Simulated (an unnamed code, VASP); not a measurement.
## Cross-check of WSe2 (2H-WSe2 3 layers, 2H (AA')) between VASP and the unnamed code

Wanted: the spread between two codes on one cell, functional and k mesh. Of the first pair: The structure shown is the start of the unnamed-code relaxation below; VASP solves that cell, so the two are compared at the walk's first step.

Main program and level: unnamed code; plane waves, with VASP 6.6.1 beside it; PBE with D3(BJ).

## Step 1: Starting point

The cell holds 9 atoms: 6 Se and 3 W. Its edges and angles: a = 3.320 Å, b = 3.320 Å, c = 65.821 Å, α = 90.0°, β = 90.0°, γ = 120.0°. Vacuum lies along c.

## Step 2: unnamed code: relaxation, PBE with D3(BJ)

The unnamed code runs on its default PAW (the set named soft_2) files.

The two programs are compared at the cell with which this relaxation starts, whose forces are those of its first step.

input.yaml reads:

```yaml
crystal:
  lattice:
    - [3.32, 0.0, 0.0]
    - [-1.66, 2.8752043406, 0.0]
    - [0.0, 0.0, 65.8210438029]
  atoms:
    - { symbol: Se, position: [0.3333333333, 0.6666666667, 0.3676635708] }
    - { symbol: W, position: [0.0, 0.0, 0.3960765807] }
    - { symbol: Se, position: [0.3333333333, 0.6666666667, 0.4244895906] }
    - { symbol: Se, position: [0.0, 0.0, 0.4715869901] }
    - { symbol: W, position: [0.3333333333, 0.6666666667, 0.5] }
    - { symbol: Se, position: [0.0, 0.0, 0.5284130099] }
    - { symbol: Se, position: [0.3333333333, 0.6666666667, 0.5755104094] }
    - { symbol: W, position: [0.0, 0.0, 0.6039234193] }
    - { symbol: Se, position: [0.3333333333, 0.6666666667, 0.6323364292] }
  periodic: [true, true, false]
kpoints:
  mp_grid: { grid: [12, 12, 1] }
hamiltonian:
  xc: pbe
  dispersion: d3bj
scf:
  occupations: { method: fermi_dirac, width: 0.05 }
  convergence: { dr2_threshold: 1.0e-09 }
relax:
  f_tol: 0.004
  max_steps: 90
  cell: {}
output:
  write_potential: true
  write_density: true
  volumetric_format: npy
```

The run is started by

```bash
$ dft run input.yaml --threads 4 --pin off --max-ram 16384MiB --backend cpu --events-out ev --progress --plain --runs-dir out
```

Numbers of over 12 decimals in the logs are rounded to 6 here.

Log:

```text
Warning: relax.cell: scf.convergence.dr2_threshold = 1e-9 eV is looser than the 1.19694596298e-10 eV advised for a relaxation that steers and ends on the stress (1e-10 eV for each atom of the cell: 9, times the square of relax.cell.stress_2d_tol = 0.05 N/m over 27.4 Å (the atoms' height at the walk's start and 5 Å past either face), 1.823e-2 GPa, over a crystal's default 0.05). What an SCF threshold leaves in a stress goes as its square root, and in the free energy as the threshold itself, and one threshold admits the most on a small cell: [figures from the program's tests cut] Set scf.convergence.dr2_threshold to 1.19694596298e-10 eV or tighter. [rest of the remark cut]
Engine: dft, aarch64-unknown-linux-gnu
Pseudopotentials: kind: paw
Pseudopotential: Se, paw, valence charge 16, recommended cutoff 420 eV (normal), Se.paw
Pseudopotential: W, paw, valence charge 14, recommended cutoff 420 eV (normal), W.paw
Functional definition: PBE
  parameter kappa = 0.804
  parameter beta = 0.066725
  exchange = pbe_x(kappa = kappa, mu = beta*pi^2/3)
  correlation = pbe_c(beta = beta)
Crystal: 9 atoms, lattice volume = 628.307 Å³
Basis set: ecut = 420 eV, 12471 PW (Γ), exchange–correlation on 48×48×900 points (8 copies of the dense FFT grid, shifted against one another)
Bands: 83, of which v1, the nominal top of the filled ones, is band 69 counted from 1 (68 counted from 0)
Symmetry: 12 space group operations
Space group: P-6m2 (ITA 187), of the structure as read, at distance tolerance 8.6e-5 Å
k-points: 19 of 144 (time reversal used)
Non-local potential: Se, projectors of the file, l = 0: 2, l = 1: 2, l = 2: 3, l = 3: 1
Non-local potential: W, projectors of the file, l = 0: 3, l = 1: 2, l = 2: 2, l = 3: 1
PAW form: soft (Blöchl's): semilocal exchange-correlation on the pseudo side does not see the compensation charge
PAW one-centre angular grid: Se, 590 points (default); XC on 64 Gauss nodes
PAW one-centre angular grid: W, 590 points (default); XC on 64 Gauss nodes
Initial density: superposition of atomic densities (neutral atoms: chi_scale 0, normalization atom), corrected by the library's trained network
Initial wavefunctions: pseudopotential atomic-orbital guess
Functional: x = pbe(κ = 0.804, μ = 0.219515), c = pbe(β = 0.066725)
SCF iter   1: F=—  HF=-63975.864082 eV  |F-HF|=—  |Δ(HF+E_count)|=         —  Δρ=2.74e-3  dr2=8.25e-2  ethr=1.77e-3  ⟨swp⟩=12.4  Hψ=8099  notcnv=0  defer=10
preconditioner: auto → Resta (q_TF=auto, 2.119 Å⁻¹)  ε∞=2.9  [insulator: Δε(μ)=0.729 eV  Ē_g=7.870 eV  σ=0.050 eV  W_gap=1.00  n_scr=44 (ndim 8)  ℏωp=10.9 eV  f_vac=0.682  D(μ)=0.00/eV (n_scr^D=0)  ε∞_Penn≈2.9  vacuum switching on, ρ_ref=4.5e-3 e/Å³]
SCF iter   2: F=—  HF=-63975.887157 eV  |F-HF|=—  |Δ(HF+E_count)|=   2.31e-2  Δρ=2.09e-3  dr2=2.07e-1  ethr=5.98e-5  ⟨swp⟩=3.2  Hψ=3854  notcnv=0  defer=82
SCF iter   3: F=—  HF=-63975.876366 eV  |F-HF|=—  |Δ(HF+E_count)|=   1.08e-2  Δρ=1.19e-3  dr2=1.40e-2  ethr=5.98e-5  ⟨swp⟩=3.0  Hψ=2385  notcnv=0  defer=82
SCF iter   4: F=—  HF=-63975.880770 eV  |F-HF|=—  |Δ(HF+E_count)|=   4.40e-3  Δρ=7.14e-4  dr2=1.27e-2  ethr=1.01e-5  ⟨swp⟩=3.0  Hψ=2587  notcnv=0  defer=81
SCF iter   5: F=—  HF=-63975.879825 eV  |F-HF|=—  |Δ(HF+E_count)|=   9.46e-4  Δρ=9.31e-5  dr2=9.11e-5  ethr=9.17e-6  ⟨swp⟩=2.9  Hψ=2089  notcnv=0  defer=81
SCF iter   6: F=—  HF=-63975.879782 eV  |F-HF|=—  |Δ(HF+E_count)|=   4.26e-5  Δρ=5.10e-5  dr2=4.84e-5  ethr=6.60e-8  ⟨swp⟩=4.3  Hψ=3397  notcnv=0  defer=81
SCF iter   7: F=—  HF=-63975.879787 eV  |F-HF|=—  |Δ(HF+E_count)|=   5.46e-6  Δρ=2.68e-5  dr2=1.43e-5  ethr=3.51e-8  ⟨swp⟩=2.1  Hψ=1909  notcnv=0  defer=81
SCF iter   8: F=—  HF=-63975.879783 eV  |F-HF|=—  |Δ(HF+E_count)|=   4.14e-6  Δρ=1.91e-5  dr2=7.23e-6  ethr=1.03e-8  ⟨swp⟩=3.0  Hψ=2295  notcnv=0  defer=81
SCF iter   9: F=—  HF=-63975.879624 eV  |F-HF|=—  |Δ(HF+E_count)|=   1.59e-4  Δρ=6.88e-6  dr2=7.19e-7  ethr=5.24e-9  ⟨swp⟩=2.4  Hψ=1960  notcnv=0  defer=81
SCF iter  10: F=—  HF=-63975.879624 eV  |F-HF|=—  |Δ(HF+E_count)|=   9.52e-9  Δρ=1.17e-6  dr2=1.56e-8  ethr=5.21e-10  ⟨swp⟩=3.0  Hψ=2330  notcnv=0  defer=81
SCF iter  11: F=—  HF=-63975.879624 eV  |F-HF|=—  |Δ(HF+E_count)|=   2.14e-8  Δρ=3.70e-7  dr2=3.60e-9  ethr=1.13e-11  ⟨swp⟩=3.5  Hψ=3176  notcnv=0  defer=81
SCF iter  12: F=—  HF=-63975.879624 eV  |F-HF|=—  |Δ(HF+E_count)|=   4.90e-9  Δρ=4.34e-7  dr2=1.40e-8  ethr=1.00e-12  ⟨swp⟩=12.6  Hψ=11460  notcnv=0  recentre
[...]
WARN: The output density's exchange-correlation potential varies sharply where the density is thin. Do not read a vacuum level from v_tot or v_xc, or from such a field of the output density. On a cell that repeats whose density bears no net charge and no dipole along the vacuum's axis use v_es (v_loc + v_h of the components); under efield.dipole_correction with no amplitude use v_es + v_field, which holds any externa [...]
SCF converged after 3 iterations
Free energy (F): -63977.654441 eV
Harris-Foulkes:  -63977.654441 eV  (|F-HF|=1.89e-9)
Internal energy: -63977.654440 eV  (E = F + TS)
E sigma→0 (E₀):  -63977.654441 eV
Entropy (-TS):   -0.000001 eV (-0.000 meV/atom)
Fermi energy:    -4.317433 eV
--- Per-component energies (eV) ---
  E_band       = -4969.320003
  E_kinetic    = 2068.808920
  E_local      = -1900029.411756  (includes V_loc(G=0)·N_el)
  E_nonlocal   = -3569.618566
  E_hartree    = 948467.619540
  E_xc         = -1429.664932
  E_vxc        = -1310.449705  (∫ρ·V_xc dr)
  E_paw        = -37156.678277  (= ΣΔE_a)
  E_vpaw       = 936.116350  (= ΣTr[D̂ρ^β])
  E_aug_tail   = -0.003753  (compensation charges beyond the density's cutoff)
  E_ewald      = 927675.136781
  E_disp       = -3.842396  (pairwise vdW)
  E_smearing   = -0.000001  (= −TS)
  E_closure    = -0.000000  (closes the sum)
  Σ components = -63977.654441   (vs F -63977.654441, Δ=0.00e0)
--- Forces (eV/Å), atoms counted from 1 ---
  atom   1  Se     0.00000000    -0.00000000     0.00009144
  atom   2  W      0.00000000     0.00000000     0.00008755
  atom   3  Se    -0.00000000    -0.00000000     0.00000614
  atom   4  Se    -0.00000000     0.00000000     0.00005246
  atom   5  W      0.00000000    -0.00000000    -0.00000000
  atom   6  Se     0.00000000     0.00000000    -0.00005246
  atom   7  Se    -0.00000000    -0.00000000    -0.00000614
  atom   8  W      0.00000000     0.00000000    -0.00008755
  atom   9  Se     0.00000000    -0.00000000    -0.00009144
  max |Σ_I F_I| component: 9.25e-18 eV/Å
--- 2D stress c σ (N/m, compression-positive) ---
        0.000672      -0.000000      -0.000000
        0.000000       0.000672      -0.000000
       -0.000000      -0.000000       0.000000
  P = ½ c Tr σ = 0.0007 N/m
--- Band table (eV; the first three rows and the last of 19) ---
  k-point 0: bands = [... 65 lower, -6.2088, -5.7371, -5.1010, -4.8257, -2.1202, -2.1202, -2.1033, -2.1033, ... 10 higher]
  k-point 1: bands = [... 65 lower, -6.0350, -5.7209, -5.1770, -4.9840, -2.3586, -2.3330, -2.3038, -2.3032, ... 10 higher]
  k-point 2: bands = [... 65 lower, -6.1097, -5.7856, -5.5294, -5.4640, -3.0730, -2.8986, -2.6716, -2.5420, ... 10 higher]
  k-point 18: bands = [... 65 lower, -7.3734, -5.1891, -5.0815, -4.9793, -3.3835, -3.3713, -3.3712, -2.8033, ... 10 higher]
  the weakly bound empty levels are not read free of the cell's end (no_gap_told)
--- Relaxed structure (9 steps of the walk, 9 accepted, 2 SCFs on fresh bases) ---
  F+E_penalty+E_count = -63977.65444131 eV   max|allowed force component| = 9.144e-5 eV/Å   (the final SCF, on the basis selected at the relaxed cell)
  cell:  # Å, volume = 613.7134 Å³
    - [3.281218, -2.152828138288753e-18, 0]
    - [-1.640609, 2.841618, 0]
    - [0, 0, 65.8210438029]
  atoms:
    - { symbol: Se, position: [0.333333, 0.666667, 0.377165] }
    - { symbol: W, position: [-2.4557536799727e-18, -2.1701890401338516e-17, 0.402771] }
    - { symbol: Se, position: [0.333333, 0.666667, 0.428366] }
    - { symbol: Se, position: [-1.0396494464539737e-18, -2.1701890401338497e-17, 0.474421] }
    - { symbol: W, position: [0.333333, 0.666667, 0.500000] }
    - { symbol: Se, position: [1.0396494464539506e-18, -2.1701890401338497e-17, 0.525579] }
    - { symbol: Se, position: [0.333333, 0.666667, 0.571634] }
    - { symbol: W, position: [2.4557536799726906e-18, -2.1701890401338512e-17, 0.597229] }
    - { symbol: Se, position: [0.333333, 0.666667, 0.622835] }
```

Elapsed: 6.7 min, on 4 threads of Arm Neoverse V1, shared host; peak memory 1.8 GiB.

## Step 3: VASP: single point, PBE with D3(BJ), start cell, pair 1

The same cell, functional, mesh and smearing now go to VASP, with its own data sets.

Lines of VASP's logs that name or quote its potential files are left out.

INCAR reads:

```
SYSTEM = WSe2
PREC = Accurate
ENCUT = 520
EDIFF = 1E-06
NELM = 120
ISMEAR = -1
SIGMA = 0.05
LREAL = .FALSE.
ALGO = Normal
GGA = PE
IVDW = 12
NBANDS = 36
LASPH = .TRUE.
LORBIT = 11
LWAVE = .FALSE.
LCHARG = .FALSE.
ISIF = 2
LDIPOL = .TRUE.
IDIPOL = 3
DIPOL = 0.5 0.5 0.5
LVHAR = .TRUE.
GGA_COMPAT = .FALSE.
EFERMI = MIDGAP
NELMDL = -8
KPAR = 2
```

POSCAR reads:

```
WSe2
1.0
    3.3200000000      0.0000000000      0.0000000000
   -1.6600000000      2.8752040000      0.0000000000
    0.0000000000      0.0000000000     65.8210440000
Se W
6 3
Direct
    0.3333333333      0.6666666667      0.3676635697
    0.3333333333      0.6666666667      0.4244895903
    0.0000000000      0.0000000000      0.4715869897
    0.0000000000      0.0000000000      0.5284130103
    0.3333333333      0.6666666667      0.5755104097
    0.3333333333      0.6666666667      0.6323364303
    0.0000000000      0.0000000000      0.3960765800
    0.3333333333      0.6666666667      0.5000000000
    0.0000000000      0.0000000000      0.6039234200
```

KPOINTS reads:

```
Automatic mesh
0
Gamma
12 12 1
0 0 0
```

Potentials, in the order of the species: Se and W (PBE family, release 64).

The run is started by

```bash
$ mpirun -np 2 vasp_std
```

Log:

```text
[banner, memory and clock lines left out]
running    2 mpi-ranks, on    1 nodes
 distrk:  each k-point on    1 cores,    2 groups
 distr:  one band on    1 cores,    1 groups

 POSCAR found type information on POSCAR SeW
 POSCAR found :  2 types and       9 ions
 LDA part: xc-table for (Slater+PW92), standard interpolation
|                                                                             |
|           W    W    AA    RRRRR   N    N  II  N    N   GGGG   !!!           |
|           W    W   A  A   R    R  NN   N  II  NN   N  G    G  !!!           |
|           W    W  A    A  R    R  N N  N  II  N N  N  G       !!!           |
|           W WW W  AAAAAA  RRRRR   N  N N  II  N  N N  G  GGG   !            |
|           WW  WW  A    A  R   R   N   NN  II  N   NN  G    G                |
|           W    W  A    A  R    R  N    N  II  N    N   GGGG   !!!           |
|                                                                             |
|     One of the lattice vectors is very long (>50 A), but AMIN is rather     |
|     large. This can spoil convergence since charge sloshing might occur     |
|     along the long lattice vector. If problems with convergence are         |
|     observed, try to decrease AMIN to a smaller value (e.g. 0.01).          |
|     Note: This warning only applies if the self-consistency cycle is        |
|     used.                                                                   |
|                                                                             |

 POSCAR, INCAR and KPOINTS ok, starting setup
 FFT: planning ... GRIDC
 FFT: planning ... GRID_SOFT
 FFT: planning ... GRID
 WAVECAR not read
 entering main loop
       N       E                     dE             d eps       ncg     rms          rms(c)
DAV:   1     0.411697440651E+03    0.41170E+03   -0.17813E+04  1384   0.110E+03
DAV:   2    -0.301616403677E+01   -0.41471E+03   -0.39834E+03  2180   0.205E+02
DAV:   3    -0.651530352508E+02   -0.62137E+02   -0.61613E+02  1660   0.882E+01
DAV:   4    -0.672574463286E+02   -0.21044E+01   -0.20858E+01  1828   0.193E+01
DAV:   5    -0.673374315907E+02   -0.79985E-01   -0.79700E-01  2160   0.320E+00
DAV:   6    -0.673388410985E+02   -0.14095E-02   -0.14054E-02  1908   0.446E-01
DAV:   7    -0.673389056666E+02   -0.64568E-04   -0.64470E-04  2216   0.745E-02
DAV:   8    -0.673389075204E+02   -0.18537E-05   -0.18496E-05  1796   0.100E-02    0.291E+01
DAV:   9    -0.647537948635E+02    0.25851E+01   -0.22802E+01  1940   0.174E+01    0.101E+01
DAV:  10    -0.643975101550E+02    0.35628E+00   -0.20469E+01  1920   0.176E+01    0.100E+01
DAV:  11    -0.633298227081E+02    0.10677E+01   -0.32503E+00  1948   0.789E+00    0.110E+00
DAV:  12    -0.633354181195E+02   -0.55954E-02   -0.31384E-01  1900   0.227E+00    0.507E-01
DAV:  13    -0.633321781616E+02    0.32400E-02   -0.17598E-02  1872   0.623E-01    0.423E-01
DAV:  14    -0.633311553469E+02    0.10228E-02   -0.37027E-03  1980   0.253E-01    0.260E-01
[...]
DAV:  24    -0.633306322259E+02   -0.30174E-04   -0.21109E-06  1220   0.373E-03    0.158E-03
DAV:  25    -0.633306429359E+02   -0.10710E-04   -0.17508E-07  1072   0.147E-03    0.135E-03
DAV:  26    -0.633306528658E+02   -0.99298E-05   -0.15287E-07   968   0.125E-03    0.575E-04
DAV:  27    -0.633306605918E+02   -0.77260E-05   -0.26749E-07  1104   0.123E-03    0.538E-04
DAV:  28    -0.633306619454E+02   -0.13536E-05   -0.23320E-08   844   0.724E-04    0.416E-04
DAV:  29    -0.633306639849E+02   -0.20395E-05   -0.26493E-08   868   0.457E-04    0.237E-04
DAV:  30    -0.633306651711E+02   -0.11861E-05   -0.15784E-08   844   0.388E-04    0.283E-04
DAV:  31    -0.633306655031E+02   -0.33200E-06   -0.39253E-10   792   0.249E-04
   1 F= -.66858318E+02 E0= -.66858300E+02  d E =-.366545E-04
```

OUTCAR, selected parts (step 3):

```text
ion  position               nearest neighbor table
   1  0.333  0.667  0.368-   7 2.68   7 2.68   7 2.68
   2  0.333  0.667  0.424-   7 2.68   7 2.68   7 2.68
   3  0.000  0.000  0.472-   8 2.68   8 2.68   8 2.68
   4  0.000  0.000  0.528-   8 2.68   8 2.68   8 2.68
   5  0.333  0.667  0.576-   9 2.68   9 2.68   9 2.68
   6  0.333  0.667  0.632-   9 2.68   9 2.68   9 2.68
   7  0.000  0.000  0.396-   1 2.68   2 2.68   1 2.68   2 2.68   1 2.68   2 2.68
   8  0.333  0.667  0.500-   3 2.68   4 2.68   3 2.68   4 2.68   3 2.68   4 2.68
   9  0.000  0.000  0.604-   5 2.68   6 2.68   5 2.68   6 2.68   5 2.68   6 2.68

  LATTYP: Found a hexagonal cell.
 ALAT       =     3.3200000000
 C/A-ratio  =    19.8256156627

 Subroutine GETGRP returns: Found 12 space group operations
 (whereof 12 operations were pure point group operations)

The static configuration has the point symmetry D_3h.

 Found     19 irreducible k-points:

   k-points           NKPTS =     19   k-points in BZ     NKDIM =     19   number of bands    NBANDS=     36

   dimension x,y,z NGX =    28 NGY =   28 NGZ =  490
   dimension x,y,z NGXF=    56 NGYF=   56 NGZF=  980

   ENCUT  =  520.0 eV  38.22 Ry    6.18 a.u.   6.17  6.17122.38*2*pi/ulx,y,z

   NELECT =      54.0000    total number of electrons

 k-points in reciprocal lattice and weights: Automatic mesh
   0.00000000  0.00000000  0.00000000       0.007
   0.08333333  0.00000000  0.00000000       0.042
   0.16666667  0.00000000  0.00000000       0.042
   0.25000000  0.00000000  0.00000000       0.042
   0.33333333  0.00000000  0.00000000       0.042
   0.41666667  0.00000000  0.00000000       0.042
   0.50000000  0.00000000  0.00000000       0.021
   0.08333333  0.08333333  0.00000000       0.042
   0.16666667  0.08333333  0.00000000       0.083
[...]
0.33333333  0.25000000  0.00000000       0.083
   0.33333333  0.33333333  0.00000000       0.014

 dipolmoment           0.000000      0.000000      0.000000 electrons x Angstroem

 average (electrostatic) potential at core
       1 -60.2946       2 -60.3159       3 -60.3214       4 -60.3214       5 -60.3159
       6 -60.2946       7 -48.1406       8 -48.1400       9 -48.1406

 E-fermi :  -1.6053

 k-point     1 :       0.0000    0.0000    0.0000
  band No.  band energies     occupation
    ...
     23      -2.6313      2.00000
     24      -2.6141      2.00000
     25      -2.6141      2.00000
     26      -2.6063      2.00000
     27      -2.3722      2.00000
     28       0.4421      0.00000
     29       0.4421      0.00000
     30       0.5102      0.00000
     31       0.5102      0.00000
     32       0.5879      0.00000
    ...

 k-point     2 :       0.0833    0.0000    0.0000
  band No.  band energies     occupation
    ...
     23      -2.7940      2.00000
     24      -2.7767      2.00000
     25      -2.7763      2.00000
     26      -2.5771      2.00000
     27      -2.4325      2.00000
     28       0.0644      0.00000
     29       0.1160      0.00000
     30       0.1697      0.00000
     31       0.3260      0.00000
     32       0.4073      0.00000
    ...

 k-point     3 :       0.1667    0.0000    0.0000
  band No.  band energies     occupation
    ...
     23      -3.1736      2.00000
     24      -3.1565      2.00000
     25      -2.9979      2.00000
     26      -2.7799      2.00000
     27      -2.6854      2.00000
     28      -0.6488      0.00000
     29      -0.4841      0.00000
     30      -0.2712      0.00000
     31       0.0795      0.00000
     32       0.1029      0.00000
    ...

 Edisp (eV)   -3.52765

  Total     -12.79516   -12.79515   -30.81719     0.00000    -0.00000     0.00000
  in kB     -32.62757   -32.62756   -78.58363     0.00000    -0.00000     0.00000
  external pressure =      -47.95 kB  Pullay stress =        0.00 kB

  energy-cutoff  :      520.00
  volume of cell :      628.31
      direct lattice vectors                 reciprocal lattice vectors
     3.320000000  0.000000000  0.000000000     0.301204819  0.173900704  0.000000000
    -1.660000000  2.875204000  0.000000000     0.000000000  0.347801408  0.000000000
     0.000000000  0.000000000 65.821044000     0.000000000  0.000000000  0.015192709

 POSITION                                       TOTAL-FORCE (eV/Angst)
 -----------------------------------------------------------------------------------
     -0.00000      1.91680     24.20000         0.000000      0.000000      2.699348
     -0.00000      1.91680     27.94035        -0.000000      0.000000     -2.625545
      0.00000      0.00000     31.04035         0.000000     -0.000000      2.640372
      0.00000      0.00000     34.78070        -0.000000      0.000000     -2.640372
     -0.00000      1.91680     37.88070        -0.000000      0.000000      2.625545
     -0.00000      1.91680     41.62104         0.000000      0.000000     -2.699348
      0.00000      0.00000     26.07017         0.000000      0.000000     -0.001642
     -0.00000      1.91680     32.91052        -0.000000      0.000000     -0.000000
      0.00000      0.00000     39.75087         0.000000     -0.000000      0.001642
 -----------------------------------------------------------------------------------
    total drift:                                0.000000     -0.000000     -0.000000

  FREE ENERGIE OF THE ION-ELECTRON SYSTEM (eV)
  ---------------------------------------------------
  free  energy   TOTEN  =       -66.8583181314 eV

  energy  without entropy=      -66.8582814769  energy(sigma->0) =      -66.85829980

 vacuum level on the upper side and lower side of the slab         2.895         2.895

 total charge
# of ion       s       p       d       tot
------------------------------------------
    1        1.480   2.259   0.047   3.786
    2        1.482   2.255   0.049   3.786
    3        1.482   2.255   0.049   3.786
    4        1.482   2.255   0.049   3.786
    5        1.482   2.255   0.049   3.786
    6        1.480   2.259   0.047   3.786
    7        0.480   0.495   3.905   4.879
    8        0.480   0.494   3.907   4.881
    9        0.480   0.495   3.905   4.879
--------------------------------------------------
tot         10.328  15.021  12.007  37.355

[... 3 further parts left out ...]
```

This run has no spin polarisation, so a moment on W, if there is one, isn't seen. The data set W keeps the semicore shell frozen, which is cheaper and a little less accurate.

[end of part 1 of 2]

[Lines on the potential files, build, host, timing and source positions are cut from VASP's logs without a mark.]

[Logs are printed without paths, hosts, clocks, repeated set-up lines and the standing remarks that a program may print on its own settings, such as how far it seeks lower states.]

[Hosts, paths, dates, database ids (printed as entryN), source tags and the programs' standing remarks are cut or masked in the printed files.]

[VASP runs that did not converge can be left out without a line of their own.]
